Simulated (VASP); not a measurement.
# CeTe2 (P4/nmm) in VASP: single point with r2SCAN

Aim: the single point of CeTe2 with r2SCAN.

All numbers are computed with VASP 6.6.1; they aren't measurements. Logs are shortened: lines on timing, memory, paths and dates and some standing lists are left out, and cuts for length are marked.

## 1. The cell of the first run

It takes space group P4/nmm (No. 129, tetragonal). The conventional cell has a = 4.563 Å, b = 4.563 Å, c = 8.855 Å, α = 90.00°, β = 90.00°, γ = 90.00°. Ce (site symmetry 4mm) has 9 Te at 3.26 to 3.35 Å within 4.3 Å. Te (site symmetry 4mm) has 5 Ce at 3.26 to 3.35 Å and 8 Te at 3.97 to 4.00 Å within 4.3 Å. Within 4.2 Å of Te (site symmetry -4m2) lie 8 Te at 3.23 to 3.97 Å and 4 Ce at 3.27 Å.

## 2. Single point, r2SCAN

Contents of POSCAR:

```
CeTe2
1.0
    4.5634667492      0.0000000000      0.0000000000
    0.0000000000      4.5634667492      0.0000000000
    0.0000000000      0.0000000000      8.8552341632
Ce Te
2 4
Direct
    0.5000000000      0.0000000000      0.2645905258
    0.0000000000      0.5000000000      0.7354094742
    0.5000000000      0.0000000000      0.6331558755
    0.0000000000      0.5000000000      0.3668441245
    0.0000000000      0.0000000000      0.0000000000
    0.5000000000      0.5000000000      0.0000000000
```

Contents of INCAR.step1:

```
SYSTEM = CeTe2
PREC = Accurate ; ENCUT = 520
ISMEAR = 0 ; SIGMA = 0.1
LREAL = .False. ; LASPH = .True.
NELM = 80 ; NBANDS = 33
GGA = PE ; ALGO = Normal
EDIFF = 1E-4 ; LWAVE = .True.
LCHARG = .False.
```

Contents of INCAR.step2:

```
SYSTEM = CeTe2
PREC = Accurate ; ENCUT = 520
EDIFF = 1E-6 ; ISMEAR = 0
SIGMA = 0.1 ; LREAL = .False.
LASPH = .True. ; NELM = 80
ALGO = Normal ; ISIF = 2
LWAVE = .False. ; LCHARG = .False.
METAGGA = R2SCAN ; LMIXTAU = .True.
NBANDS = 33 ; ISTART = 1
```

Contents of KPOINTS:

```
regular mesh
0
Gamma
  8 8 4
  0 0 0
```

Potentials or basis: VASP PAW PBE potentials, release 64 (Ce, Te).

Started as:

```bash
cat potpaw_PBE.64/Ce/POTCAR potpaw_PBE.64/Te/POTCAR > POTCAR
cp INCAR.step1 INCAR
mpirun -np 1 vasp_std > vasp.out
cp INCAR.step2 INCAR
mpirun -np 1 vasp_std > vasp.out
```

OUTCAR:

```text
SYSTEM = CeTe2
   PREC = Accurate
   ENCUT = 520
   EDIFF = 1E-6
   ISMEAR = 0
   LREAL = .False.
   LASPH = .True.
   NELM = 80
   ISIF = 2
   METAGGA = R2SCAN
   ISTART = 1

 ion  position               nearest neighbor table
   1  0.500  0.000  0.265-   3 3.26   5 3.27   6 3.27   6 3.27   5 3.27   4 3.35   4 3.35   4 3.35
                             4 3.35
   2  0.000  0.500  0.735-   4 3.26   5 3.27   6 3.27   5 3.27   6 3.27   3 3.35   3 3.35   3 3.35
                             3 3.35
   3  0.500  0.000  0.633-   1 3.26   2 3.35   2 3.35   2 3.35   2 3.35
   4  0.000  0.500  0.367-   2 3.26   1 3.35   1 3.35   1 3.35   1 3.35
   5  0.000  0.000  0.000-   6 3.23   6 3.23   6 3.23   6 3.23   2 3.27   1 3.27   1 3.27   2 3.27

   6  0.500  0.500  0.000-   5 3.23   5 3.23   5 3.23   5 3.23   2 3.27   2 3.27   1 3.27   1 3.27

  LATTYP: Found a simple tetragonal cell.
 ALAT       =     4.5634667492
 C/A-ratio  =     1.9404620763

  Lattice vectors:

 A1 = (   4.5634667492,   0.0000000000,   0.0000000000)
 A2 = (   0.0000000000,   4.5634667492,   0.0000000000)
 A3 = (   0.0000000000,   0.0000000000,   8.8552341632)

Analysis of symmetry for initial positions (statically):
=====================================================================
 Subroutine PRICEL returns:
 Original cell was already a primitive cell.

 Routine SETGRP: Setting up the symmetry group for a
 simple tetragonal supercell.

 Subroutine GETGRP returns: Found 16 space group operations
 (whereof  8 operations were pure point group operations)
 out of a pool of 16 trial point group operations.

The static configuration has the point symmetry D_2d.
 The point group associated with its full space group is D_4h.

Analysis of symmetry for dynamics (positions and initial velocities):
=====================================================================
 Subroutine PRICEL returns:
 Original cell was already a primitive cell.

 Routine SETGRP: Setting up the symmetry group for a
 simple tetragonal supercell.

 Subroutine GETGRP returns: Found 16 space group operations
 (whereof  8 operations were pure point group operations)
 out of a pool of 16 trial point group operations.

The dynamic configuration has the point symmetry D_2d.
 The point group associated with its full space group is D_4h.

 Subroutine INISYM returns: Found 16 space group operations
 (whereof  8 operations are pure point group operations),
 and found     1 'primitive' translations

----------------------------------------------------------------------------------------

                                     Primitive cell

  volume of cell :     184.4123

  direct lattice vectors                    reciprocal lattice vectors
     4.563466749  0.000000000  0.000000000     0.219131650  0.000000000  0.000000000
     0.000000000  4.563466749  0.000000000     0.000000000  0.219131650  0.000000000
     0.000000000  0.000000000  8.855234163     0.000000000  0.000000000  0.112927561

  length of vectors
     4.563466749  4.563466749  8.855234163     0.219131650  0.219131650  0.112927561

  position of ions in fractional coordinates (direct lattice)
     0.500000000  0.000000000  0.264590526
     0.000000000  0.500000000  0.735409474
     0.500000000  0.000000000  0.633155876
     0.000000000  0.500000000  0.366844124
     0.000000000  0.000000000  0.000000000
     0.500000000  0.500000000  0.000000000

  ion indices of the primitive-cell ions
   primitive index   ion index
                 1           1
                 2           2
                 3           3
                 4           4
                 5           5
                 6           6

----------------------------------------------------------------------------------------

 KPOINTS: regular mesh

Automatic generation of k-mesh.
 Grid dimensions read from file:
 generate k-points for:    8    8    4

 Generating k-lattice:

  Cartesian coordinates                     Fractional coordinates (reciprocal lattice)
     0.027391456  0.000000000  0.000000000     0.125000000  0.000000000  0.000000000
     0.000000000  0.027391456  0.000000000     0.000000000  0.125000000  0.000000000
     0.000000000  0.000000000  0.028231890     0.000000000  0.000000000  0.250000000

  Length of vectors
     0.027391456  0.027391456  0.028231890

  Shift w.r.t. Gamma in fractional coordinates (k-lattice)
     0.000000000  0.000000000  0.000000000

 Subroutine IBZKPT returns following result:
 ===========================================

 Found     45 irreducible k-points:

 Following reciprocal coordinates:
            Coordinates               Weight
  0.000000  0.000000  0.000000      1.000000
  0.125000  0.000000  0.000000      4.000000
  0.250000  0.000000  0.000000      4.000000
  0.375000  0.000000  0.000000      4.000000
  0.500000  0.000000  0.000000      2.000000
  0.125000  0.125000  0.000000      4.000000
[... 16 lines left out ...]
  0.375000  0.125000  0.250000     16.000000
  0.500000  0.125000  0.250000      8.000000
 [... further k-points ...]
   k-points           NKPTS =     45   k-points in BZ     NKDIM =     45   number of bands    NBANDS=     33
   number of dos      NEDOS =    301   number of ions     NIONS =      6
   total plane-waves  NPLWV =  90720
   dimension x,y,z NGX =    36 NGY =   36 NGZ =   70
   dimension x,y,z NGXF=    72 NGYF=   72 NGZF=  140
   ions per type =               2   4
   NGX,Y,Z   is equivalent  to a cutoff of  13.11, 13.11, 13.14 a.u.
   NGXF,Y,Z  is equivalent  to a cutoff of  26.23, 26.23, 26.28 a.u.
 SYSTEM =  CeTe2
   PREC   = accura    normal or accurate (medium, high low for compatibility)
   ISTART =      1    job   : 0-new  1-cont  2-samecut
   ICHARG =      0    charge: 1-file 2-atom 10-const
   ISPIN  =      1    spin polarized calculation?
   LNONCOLLINEAR =      F non collinear calculations
   LSORBIT =      F    spin-orbit coupling
   LASPH  =      T    aspherical Exc in radial PAW
   ENCUT  =  520.0 eV  38.22 Ry    6.18 a.u.   8.49  8.49 16.46*2*pi/ulx,y,z
   NELM   =     80;   NELMIN=  2; NELMDL=  0     # of ELM steps
   EDIFF  = 0.1E-05   stopping-criterion for ELM
   LREAL  =      F    real-space projection
   EDIFFG = 0.1E-04   stopping-criterion for IOM
   NSW    =      0    number of steps for IOM
   IBRION =     -1    ionic relax: 0-MD 1-quasi-New 2-CG
   NFREE  =      0    steps in history (QN), initial steepest desc. (CG)
   ISIF   =      2    stress and relaxation
   ISYM   =      2    0-nonsym 1-usesym 2-fastsym
   POTIM  = 0.5000    time-step for ionic-motion
   TEBEG  =    0.0;   TEEND  =   0.0 temperature during run
   PSTRESS=    0.0 pullay stress
   NELECT =      48.0000    total number of electrons
   NUPDOWN=      -1.0000    fix difference up-down
   EMIN   =  10.00;   EMAX   =-10.00  energy-range for DOS
   EFERMI =   0.00;   METHOD = LEGACY
   ISMEAR =     0;   SIGMA  =   0.10  broadening in eV -4-tet -1-fermi 0-gaus
   EFERMI_NEDOS =   21; number of points for ismear=-14 and -15
   IALGO  =     38    algorithm
   IMIX   =      4    mixing-type and parameters
     AMIX     =   0.40;   BMIX     =  1.00
     AMIX_MAG =   1.60;   BMIX_MAG =  1.00
  volume/ion in A,a.u.               =      30.74       207.41
  Fermi-wavevector in a.u.,A,eV,Ry     =   1.045262  1.975259 14.865363  1.092573
  Thomas-Fermi vector in A             =   2.180050
   LORBIT       =      0    0 simple, 1 ext, 2 COOP (PROOUT), +10 PAW based schemes
   METAGGA = R2SCAN    functional components
   LHFCALC =     F    Hartree Fock is set to
   AEXX    =    0.0000 exact exchange contribution
   IVDW    =     0    specifies the selected vdW correction
   LEPSILON=     F    determine dielectric tensor
   LRPA    =     F    only Hartree local field effects (RPA)
 non-spin polarized calculation
 Gauss-broadening in eV      SIGMA  =   0.10
  energy-cutoff  :      520.00
  volume of cell :      184.41
 maximum number of plane-waves:      4999
 NGX is ok and might be reduce to    36
   NGX = 17   NGY = 17   NGZ = 33

 number of electron      47.9999998 magnetization

 Free energy of the ion-electron system (eV)
  ---------------------------------------------------
  ext. energy  EPLUGINS =         0.00000000
  ---------------------------------------------------
  free energy    TOTEN  =      -171.55157427 eV

  energy without entropy =     -171.49436214  energy(sigma->0) =     -171.52296821

 E-fermi :   7.6528     XC(G=0): -10.3498

 val. band max:        7.6508976524   @ k =   0.2500   0.2500   0.0000
 cond. band min:       7.6568586614   @ k =   0.3750   0.3750   0.0000
 fundamental gap:      0.0059610090
 Fermi energy:         7.6527598179

 k-point     1 :       0.0000    0.0000    0.0000
  band No.  band energies     occupation
      1     -28.8374      2.00000
      2     -28.8343      2.00000
      3     -11.3734      2.00000
      4     -11.2021      2.00000
      5     -11.1825      2.00000
      6     -11.1825      2.00000
[... 25 lines left out ...]
     32       8.0692      0.00000
     33       8.2576      0.00000

 k-point     2 :       0.1250    0.0000    0.0000
  band No.  band energies     occupation
      1     -28.8365      2.00000
      2     -28.8336      2.00000
      3     -11.3609      2.00000
      4     -11.2117      2.00000
      5     -11.1987      2.00000
      6     -11.1931      2.00000
[... 25 lines left out ...]
     32       8.0885      0.00000
     33       8.1262      0.00000
[... 754 lines left out ...]
     32       8.0391      0.00000
     33       8.0792      0.00000

 k-point    24 :       0.5000    0.1250    0.2500
  band No.  band energies     occupation
      1     -28.8299      2.00000
      2     -28.8299      2.00000
      3     -11.3526      2.00000
      4     -11.3526      2.00000
      5     -11.2307      2.00000
      6     -11.2307      2.00000
[... 25 lines left out ...]
     32       8.0166      0.00000
     33       8.0742      0.00000

 [... further k-points ...]

------------------------ aborting loop because EDIFF is reached ----------------------------------------

  FORCE on cell =-STRESS in cart. coord.  units (eV):
  Direction    XX          YY          ZZ          XY          YZ          ZX
  --------------------------------------------------------------------------------------
  -------------------------------------------------------------------------------------
  Total       -0.0475467     -0.0475467     -0.0778015      0.0000000      0.0000000      0.0000000
  in kB       -0.4130868     -0.4130868     -0.6759408      0.0000000      0.0000000      0.0000000
  external PRESSURE =      -0.5007048 kB  Pullay stress =       0.0000000 kB

 VOLUME and BASIS-vectors are now :
 -----------------------------------------------------------------------------
  energy-cutoff  :      520.00
  volume of cell :      184.41
      direct lattice vectors                 reciprocal lattice vectors
     4.563466749  0.000000000  0.000000000     0.219131650  0.000000000  0.000000000
     0.000000000  4.563466749  0.000000000     0.000000000  0.219131650  0.000000000
     0.000000000  0.000000000  8.855234163     0.000000000  0.000000000  0.112927561

 POSITION                                       TOTAL-FORCE (eV/Angst)
 -----------------------------------------------------------------------------------
      2.28173      0.00000      2.34301         0.000000     -0.000000     -0.007114
      0.00000      2.28173      6.51222         0.000000     -0.000000      0.007114
      2.28173      0.00000      5.60674         0.000000     -0.000000     -0.001476
      0.00000      2.28173      3.24849        -0.000000     -0.000000      0.001476
      0.00000      0.00000      0.00000         0.000000     -0.000000      0.000000
      2.28173      2.28173      0.00000         0.000000      0.000000      0.000000
 -----------------------------------------------------------------------------------
    total drift:                                0.000000      0.000000      0.000000

  FREE ENERGIE OF THE ION-ELECTRON SYSTEM (eV)
  ---------------------------------------------------
  free  energy   TOTEN  =      -171.5515742716 eV

  energy  without entropy=     -171.4943621426  energy(sigma->0) =     -171.52296821
```

It took 24 min on 1 thread of Intel Xeon Platinum 8488C (Sapphire Rapids), shared host; peak memory 0.49 GiB.

Results:

```
Free energy            : -171.5516 eV
Pressure               : -0.1 GPa
Largest force          : 0.007 eV/Å
Band gap on the k mesh : zero (bands 24 and 25 overlap by 0.15 eV)
```

Forces on the atoms (eV/Å):
```
Ce   0.000  0.000 -0.007
Ce   0.000  0.000  0.007
Te   0.000  0.000 -0.001
Te   0.000  0.000  0.001
Te   0.000  0.000  0.000
Te   0.000  0.000  0.000
```

Caveat: the PAW data sets were made with another functional, which shifts forces and pressure a little; spin-orbit coupling is left out, which moves the levels of the heavy elements; semilocal functionals describe open f shells poorly, which spoils levels, moments and volumes. Spin polarisation is off, so any magnetic state and its effect on volume and gap are missing.
